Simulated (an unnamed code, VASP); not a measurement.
# Cross-check of GaP between VASP and the unnamed code

Aim: how closely do two programs agree when they are given the same cell, functional and k mesh? The cell is generated by rule, not measured, and may not be a known phase. The structure shown is the end of the unnamed-code relaxation below.

Method: plane waves, with VASP 6.6.1 beside it; PBE, in the unnamed code.

## Step 1: Starting point

It takes space group I-4m2 (No. 119, tetragonal). The conventional cell has a = 3.896 Å, b = 3.896 Å, c = 5.500 Å, α = 90.00°, β = 90.00°, γ = 90.00°. Nearest to Ga lie 4 P at 2.38 Å. P has 4 Ga at 2.38 Å nearest. Farther neighbours are not listed.

## Step 2: unnamed code: relaxation, PBE

The unnamed code runs on its default PAW (the set named soft_2) files.

This run makes the geometry at which the two programs are then compared.

File input.yaml:

```yaml
crystal:
  lattice:
    - [3.8961583643, 0.0, 0.0]
    - [0.0, 3.8961583643, 0.0]
    - [0.0, 0.0, 5.51]
  atoms:
    - { symbol: Ga, position: [0.0, 0.0, 0.0] }
    - { symbol: P, position: [0.5, 0.0, 0.25] }
    - { symbol: Ga, position: [0.5, 0.5, 0.5] }
    - { symbol: P, position: [0.0, 0.5, 0.75] }
kpoints:
  mp_grid: { grid: [6, 6, 4] }
scf:
  occupations: { method: fixed }
  max_iter: 120
hamiltonian:
  xc: pbe
output: {}
relax:
  f_tol: 0.01
  max_steps: 40
  cell: { fix: [a, b, angles] }
```

Run with:

```
> dft run input.yaml --threads 8 --pin off --max-ram 20480MiB --backend cpu --events-out ev --progress --plain --runs-dir out
```

Numbers of over 12 decimals in the logs are rounded to 6 here.

Log:

```text
Engine: dft, aarch64-unknown-linux-gnu
Pseudopotentials: kind: paw
Pseudopotential: Ga, paw, valence charge 13, recommended cutoff 420 eV (normal), Ga.paw
Pseudopotential: P, paw, valence charge 5, recommended cutoff 420 eV (normal), P.paw
Functional definition: PBE
  parameter kappa = 0.804
  parameter beta = 0.066725
  exchange = pbe_x(kappa = kappa, mu = beta*pi^2/3)
  correlation = pbe_c(beta = beta)
Crystal: 4 atoms, lattice volume = 83.642 Å³
Basis set: ecut = 420 eV, 1659 PW (Γ), exchange–correlation on 54×54×80 points (8 copies of the dense FFT grid, shifted against one another)
Bands: 22, of which v1, the nominal top of the filled ones, is band 18 counted from 1 (17 counted from 0)
Symmetry: 16 space group operations
Space group: F-43m (ITA 216), of the structure as read, at distance tolerance 4.4e-5 Å
k-points: 30 of 144 (time reversal used)
Non-local potential: Ga, projectors of the file, l = 0: 2, l = 1: 2, l = 2: 3, l = 3: 1
Non-local potential: P, projectors of the file, l = 0: 2, l = 1: 2, l = 2: 2
PAW form: soft (Blöchl's): semilocal exchange-correlation on the pseudo side does not see the compensation charge
PAW one-centre angular grid: Ga, 590 points (default); XC on 64 Gauss nodes
PAW one-centre angular grid: P, 110 points (default); XC on 64 Gauss nodes
Initial density: superposition of atomic densities (neutral atoms: chi_scale 0, normalization atom), corrected by the library's trained network
Initial wavefunctions: pseudopotential atomic-orbital guess
Functional: x = pbe(κ = 0.804, μ = 0.219515), c = pbe(β = 0.066725)
SCF iter   1: F=—  HF=-9079.111113 eV  |F-HF|=—  |Δ(HF+E_count)|=         —  Δρ=1.43e-3  dr2=2.67e-3  ethr=1.77e-3  ⟨swp⟩=5.1  Hψ=2766  notcnv=0  defer=51
preconditioner: auto → Resta (q_TF=auto, 2.371 Å⁻¹)  ε∞=4.1  [insulator: Δε(μ)=1.558 eV  Ē_g=13.810 eV  n_scr=20 (ndim 8)  ℏωp=24.4 eV  f_vac=0.018  ε∞_Penn≈4.1]
SCF iter   2: F=—  HF=-9079.108309 eV  |F-HF|=—  |Δ(HF+E_count)|=   2.80e-3  Δρ=1.00e-3  dr2=8.44e-4  ethr=7.42e-6  ⟨swp⟩=2.8  Hψ=1552  notcnv=0  defer=60
SCF iter   3: F=—  HF=-9079.108226 eV  |F-HF|=—  |Δ(HF+E_count)|=   8.29e-5  Δρ=4.11e-4  dr2=2.48e-4  ethr=2.34e-6  ⟨swp⟩=2.0  Hψ=1268  notcnv=0  defer=60
SCF iter   4: F=—  HF=-9079.108324 eV  |F-HF|=—  |Δ(HF+E_count)|=   9.81e-5  Δρ=1.96e-4  dr2=2.85e-5  ethr=6.88e-7  ⟨swp⟩=2.0  Hψ=949  notcnv=0  defer=57
SCF iter   5: F=—  HF=-9079.108342 eV  |F-HF|=—  |Δ(HF+E_count)|=   1.77e-5  Δρ=4.48e-5  dr2=2.33e-6  ethr=7.93e-8  ⟨swp⟩=2.0  Hψ=1197  notcnv=0  defer=44
SCF iter   6: F=—  HF=-9079.108347 eV  |F-HF|=—  |Δ(HF+E_count)|=   4.59e-6  Δρ=1.52e-5  dr2=1.01e-7  ethr=6.48e-9  ⟨swp⟩=2.0  Hψ=1200  notcnv=0  defer=52
SCF iter   7: F=-9079.108347 eV  HF=-9079.108347 eV  |F-HF|=7.26e-10  |Δ(HF+E_count)|=   1.33e-7  Δρ=1.05e-6  dr2=9.77e-10  ethr=2.78e-10  ⟨swp⟩=4.8  Hψ=2420  notcnv=0
SCF 1 converged in 7 iterations: F = -9079.108347 eV  dr2 = 9.77e-10
  greatest PAW one-centre occupation: 0.994 electrons in one spin orbital (limit 2), on the Ga atom at site 2 (counted from 0), in its partial waves of l = 2
relax step   1: F+E_penalty+E_count = -9079.10834668 eV  Δ(F+E_penalty+E_count) = +0.000e0 eV  max|allowed force component| = 1.960e-16 eV/Å  Δτ_max = 0.0000 Å  P = -0.160 GPa  Ω = 83.642 Å³  fix = [a, b, alpha, beta, gamma]  reactions: a -0.112, b -0.112 GPa  (7 SCF iters, dr2 threshold 1.00e-7 eV, accepted)
[...]
relax step   2: F+E_penalty+E_count = -9079.10851308 eV  Δ(F+E_penalty+E_count) = -1.664e-4 eV  max|allowed force component| = 8.500e-17 eV/Å  Δτ_max = 0.0000 Å  P = -0.027 GPa  Ω = 83.498 Å³  energy of the carried Pulay correction = +3.439e-5 eV  fix = [a, b, alpha, beta, gamma]  reactions: a -0.022, b -0.022 GPa  (4 SCF iters, dr2 threshold 1.62e-7 eV, accepted)
[...]
relax step   3: F+E_penalty+E_count = -9079.10847268 eV  Δ(F+E_penalty+E_count) = +4.041e-5 eV  max|allowed force component| = 7.806e-17 eV/Å  Δτ_max = 0.0000 Å  P = -0.028 GPa  Ω = 83.498 Å³  fix = [a, b, alpha, beta, gamma]  reactions: a -0.022, b -0.022 GPa  stress off target by 3.88e-2 GPa on what of the cell is left free  SCF on the basis re-selected at this cell (its energy is not comparable with the rows above)  (5 SCF iters)
basis re-selected at this cell: Δ(F+E_penalty+E_count) = +4.041e-5 eV, ΔP = -0.000 GPa vs the last step (what re-selecting the basis moved, of the pressure what is left beyond the Pulay correction that the steps carried, after the strain that the cell walked since its last selection, with what the two solves' SCF thresholds leave and, on support functions, any second-order correction that the steps lacked; it is no m [...]
SCF converged after 5 iterations
Free energy (F): -9079.108473 eV
Harris-Foulkes:  -9079.108473 eV  (|F-HF|=1.46e-11)
Internal energy: -9079.108473 eV  (E = F + TS)
E sigma→0 (E₀):  -9079.108473 eV
Fermi energy:    6.708826 eV
--- Per-component energies (eV) ---
  E_band       = -127.680339
  E_kinetic    = 370.746473
  E_local      = -4442.169697  (includes V_loc(G=0)·N_el)
  E_nonlocal   = 917.670436
  E_hartree    = 2050.820321
  E_xc         = -260.595882
  E_vxc        = -236.785849  (∫ρ·V_xc dr)
  E_paw        = -5117.144049  (= ΣΔE_a)
  E_vpaw       = -838.781923  (= ΣTr[D̂ρ^β])
  E_aug_tail   = -0.000186  (compensation charges beyond the density's cutoff)
  E_ewald      = -2598.435888
  E_smearing   = -0.000000  (= −TS)
  E_closure    = 0.000000  (closes the sum)
  Σ components = -9079.108473   (vs F -9079.108473, Δ=0.00e0)
--- Forces (eV/Å), atoms counted from 1 ---
  atom   1  Ga     0.00000000    -0.00000000     0.00000000
  atom   2  P     -0.00000000     0.00000000     0.00000000
  atom   3  Ga     0.00000000    -0.00000000    -0.00000000
  atom   4  P     -0.00000000     0.00000000    -0.00000000
  max |Σ_I F_I| component: 2.08e-17 eV/Å
--- Stress (GPa, compression-positive) ---
       -0.022068       0.000000      -0.000000
        0.000000      -0.022068       0.000000
       -0.000000       0.000000      -0.038786
  P = ⅓ Tr σ = -0.0276 GPa (-0.276 kbar)
--- Relaxed structure (2 steps of the walk, 2 accepted, 1 SCFs on fresh bases) ---
  F+E_penalty+E_count = -9079.10847268 eV   max|allowed force component| = 7.806e-17 eV/Å   (the final SCF, on the basis selected at the relaxed cell)
  cell:  # Å, volume = 83.4978 Å³
    - [3.8961583643, 0, 0]
    - [0, 3.8961583643, 0]
    - [0, 0, 5.500498]
  atoms:
    - { symbol: Ga, position: [0, 0, 0] }
    - { symbol: P, position: [0.5, 0, 0.250000] }
    - { symbol: Ga, position: [0.5, 0.5, 0.500000] }
    - { symbol: P, position: [0, 0.5, 0.75] }
```

Run time: 2.6 s. Hardware: 8 threads of Arm Neoverse V1, shared host; peak memory 0.4 GiB.

The column dr2 measures how far the density is from self-consistency, as an energy; F and HF (Harris–Foulkes) agree once it is small.

## Step 3: VASP: single point, PBE

The same cell, functional and mesh now go to VASP, with its own data sets.

Lines of VASP's logs that name or quote its potential files are left out.

File INCAR:

```
SYSTEM = GaP
PREC = Accurate
ENCUT = 500
EDIFF = 1E-06
NELM = 120
ISMEAR = 0
SIGMA = 0.01
LREAL = .FALSE.
ALGO = Normal
GGA = PE
NBANDS = 24
LORBIT = 11
LWAVE = .FALSE.
LCHARG = .FALSE.
ISIF = 2
LASPH = .TRUE.
GGA_COMPAT = .FALSE.
EFERMI = MIDGAP
```

File POSCAR:

```
GaP
1.0
    3.8961583643      0.0000000000      0.0000000000
    0.0000000000      3.8961583643      0.0000000000
    0.0000000000      0.0000000000      5.5004980447
Ga P
2 2
Direct
    0.0000000000      0.0000000000      0.0000000000
    0.5000000000      0.5000000000      0.5000000000
    0.5000000000      0.0000000000      0.2500000000
    0.0000000000      0.5000000000      0.7500000000
```

File KPOINTS:

```
Automatic mesh
0
Gamma
6 6 4
0 0 0
```

PAW data sets: Ga_d and P (PBE family, release 64).

Run with:

```
> mpirun -np 1 vasp_std
```

Log:

```text
[banner, memory and clock lines left out]
running    1 mpi-ranks, on    1 nodes
 distrk:  each k-point on    1 cores,    1 groups
 distr:  one band on    1 cores,    1 groups

 POSCAR found type information on POSCAR GaP
 POSCAR found :  2 types and       4 ions
 LDA part: xc-table for (Slater+PW92), standard interpolation
 POSCAR, INCAR and KPOINTS ok, starting setup
 FFT: planning ... GRIDC
 FFT: planning ... GRID_SOFT
 FFT: planning ... GRID
 WAVECAR not read
 entering main loop
       N       E                     dE             d eps       ncg     rms          rms(c)
DAV:   1     0.230245168245E+03    0.23025E+03   -0.17185E+04  1488   0.212E+03
DAV:   2     0.647533987412E+01   -0.22377E+03   -0.21662E+03  1576   0.457E+02
DAV:   3    -0.180583690377E+02   -0.24534E+02   -0.24429E+02  1760   0.119E+02
DAV:   4    -0.187481047807E+02   -0.68974E+00   -0.68917E+00  1752   0.219E+01
DAV:   5    -0.187661956363E+02   -0.18091E-01   -0.18086E-01  1904   0.312E+00    0.584E+00
DAV:   6    -0.182869520963E+02    0.47924E+00   -0.98943E-01  2096   0.135E+01    0.357E+00
DAV:   7    -0.182432277887E+02    0.43724E-01   -0.38504E-01  1696   0.316E+00    0.154E+00
DAV:   8    -0.182449228908E+02   -0.16951E-02   -0.65208E-02  1744   0.338E+00    0.169E-01
DAV:   9    -0.182441866436E+02    0.73625E-03   -0.97854E-03  1864   0.179E+00    0.590E-02
DAV:  10    -0.182444293038E+02   -0.24266E-03   -0.11170E-03  1696   0.281E-01    0.318E-02
DAV:  11    -0.182445688787E+02   -0.13957E-03   -0.24337E-04  1856   0.899E-02    0.242E-02
DAV:  12    -0.182445700391E+02   -0.11604E-05   -0.10559E-05  2008   0.470E-02    0.131E-02
DAV:  13    -0.182445693925E+02    0.64661E-06   -0.55538E-06  1664   0.278E-02
   1 F= -.18244569E+02 E0= -.18244569E+02  d E =0.000000E+00
```

OUTCAR, selected parts (step 3):

```text
ion  position               nearest neighbor table
   1  0.000  0.000  0.000-   3 2.38   4 2.38   4 2.38   3 2.38
   2  0.500  0.500  0.500-   3 2.38   4 2.38   3 2.38   4 2.38
   3  0.500  0.000  0.250-   1 2.38   2 2.38   2 2.38   1 2.38
   4  0.000  0.500  0.750-   1 2.38   2 2.38   1 2.38   2 2.38

  LATTYP: Found a simple tetragonal cell.
 ALAT       =     3.8961583643
 C/A-ratio  =     1.4117747613

 Subroutine GETGRP returns: Found  8 space group operations
 (whereof  8 operations were pure point group operations)

The static configuration has the point symmetry D_2d.

 Found     30 irreducible k-points:

   k-points           NKPTS =     30   k-points in BZ     NKDIM =     30   number of bands    NBANDS=     24

   dimension x,y,z NGX =    28 NGY =   28 NGZ =   40
   dimension x,y,z NGXF=    56 NGYF=   56 NGZF=   80

   ENCUT  =  500.0 eV  36.75 Ry    6.06 a.u.   7.10  7.10 10.03*2*pi/ulx,y,z

   NELECT =      36.0000    total number of electrons

 k-points in reciprocal lattice and weights: Automatic mesh
   0.00000000  0.00000000  0.00000000       0.007
   0.16666667  0.00000000  0.00000000       0.028
   0.33333333  0.00000000  0.00000000       0.028
   0.50000000  0.00000000  0.00000000       0.014
   0.16666667  0.16666667  0.00000000       0.028
   0.33333333  0.16666667  0.00000000       0.056
   0.50000000  0.16666667  0.00000000       0.028
   0.33333333  0.33333333  0.00000000       0.028
   0.50000000  0.33333333  0.00000000       0.028
[...]
0.50000000  0.33333333  0.50000000       0.028
   0.50000000  0.50000000  0.50000000       0.007

 average (electrostatic) potential at core
       1 -65.6633       2 -65.6633       3 -83.6916       4 -83.6916

 E-fermi :   5.1327

 k-point     1 :       0.0000    0.0000    0.0000
  band No.  band energies     occupation
    ...
     14       1.7600      2.00000
     15       1.7600      2.00000
     16       4.3411      2.00000
     17       4.3411      2.00000
     18       4.3496      2.00000
     19       5.9158      0.00000
     20       6.0534      0.00000
     21       6.1804      0.00000
     22       8.2366      0.00000
     23       8.2400      0.00000
    ...

 k-point     2 :       0.1667    0.0000    0.0000
  band No.  band energies     occupation
    ...
     14       0.9678      2.00000
     15       1.9479      2.00000
     16       2.6553      2.00000
     17       3.7126      2.00000
     18       4.2332      2.00000
     19       6.3112      0.00000
     20       6.8808      0.00000
     21       7.7046      0.00000
     22       8.3680      0.00000
     23       8.4582      0.00000
    ...

 k-point     3 :       0.3333    0.0000    0.0000
  band No.  band energies     occupation
    ...
     14       0.4668      2.00000
     15       0.6076      2.00000
     16       2.3536      2.00000
     17       2.4693      2.00000
     18       3.8469      2.00000
     19       6.8519      0.00000
     20       7.4307      0.00000
     21       9.0482      0.00000
     22       9.0987      0.00000
     23      10.1275      0.00000
    ...

  Total       -0.0191529     -0.0191529     -0.0284297      0.0000000      0.0000000     -0.0000000
  in kB       -0.3675098     -0.3675098     -0.5455158      0.0000000      0.0000000     -0.0000000
  external PRESSURE =      -0.4268451 kB  Pullay stress =       0.0000000 kB

  energy-cutoff  :      500.00
  volume of cell :       83.50
      direct lattice vectors                 reciprocal lattice vectors
     3.896158364  0.000000000  0.000000000     0.256663078  0.000000000  0.000000000
     0.000000000  3.896158364  0.000000000     0.000000000  0.256663078  0.000000000
     0.000000000  0.000000000  5.500498045     0.000000000  0.000000000  0.181801719

 POSITION                                       TOTAL-FORCE (eV/Angst)
 -----------------------------------------------------------------------------------
      0.00000      0.00000      0.00000         0.000000     -0.000000      0.000000
      1.94808      1.94808      2.75025         0.000000     -0.000000     -0.000000
      1.94808      0.00000      1.37512        -0.000000      0.000000      0.000000
      0.00000      1.94808      4.12537        -0.000000      0.000000      0.000000
 -----------------------------------------------------------------------------------
    total drift:                                0.000000      0.000000      0.000000

  FREE ENERGIE OF THE ION-ELECTRON SYSTEM (eV)
  ---------------------------------------------------
  free  energy   TOTEN  =       -18.2445693925 eV

  energy  without entropy=      -18.2445693925  energy(sigma->0) =      -18.24456939

 total charge
# of ion       s       p       d       tot
------------------------------------------
    1        0.859   0.816  10.006  11.681
    2        0.859   0.816  10.006  11.681
    3        1.022   1.506   0.000   2.529
    4        1.022   1.506   0.000   2.529
--------------------------------------------------
tot          3.762   4.644  20.012  28.419

[... 3 further parts left out ...]
```

The run ends at a pressure of -0.04 GPa.

## Step 4: Side by side

Known differences besides the potentials themselves: fixed occupations in the unnamed code, narrow Gaussian smearing in VASP; the cutoff is 420 eV in the unnamed code and 500 eV in VASP; the unnamed code's pressure holds a Pulay correction, VASP's none. Total energies have different zeros and are not compared.

Compared:

```tsv
quantity	unnamed code	VASP	difference
pressure (GPa)	-0.03	-0.04	+0.02
gap on the k mesh (eV)	1.569	1.566	+0.003
```

A gap on the mesh is an upper bound, since the band edges may lie between its points.

## Step 5: Summary of results

```json
{
  "difference in gap on the k mesh (single point, PBE)": "0.0028 eV"
}
```

The difference in gap on the k mesh is 0.0028 eV (single point, PBE), within the 0.08 eV picked in this series as the mark of a large difference. Such differences can come from data sets, numerical settings and the points named under the comparisons, not from the functional's error against experiment.

[Lines on the potential files, build, host, timing and source positions are cut from VASP's logs without a mark.]

[Logs are printed without paths, hosts, clocks, repeated set-up lines and the standing remarks that a program may print on its own settings, such as how far it seeks lower states.]

[Hosts, paths, dates, database ids (printed as entryN), source tags and the programs' standing remarks are cut or masked in the printed files.]

[VASP runs that did not converge can be left out without a line of their own.]
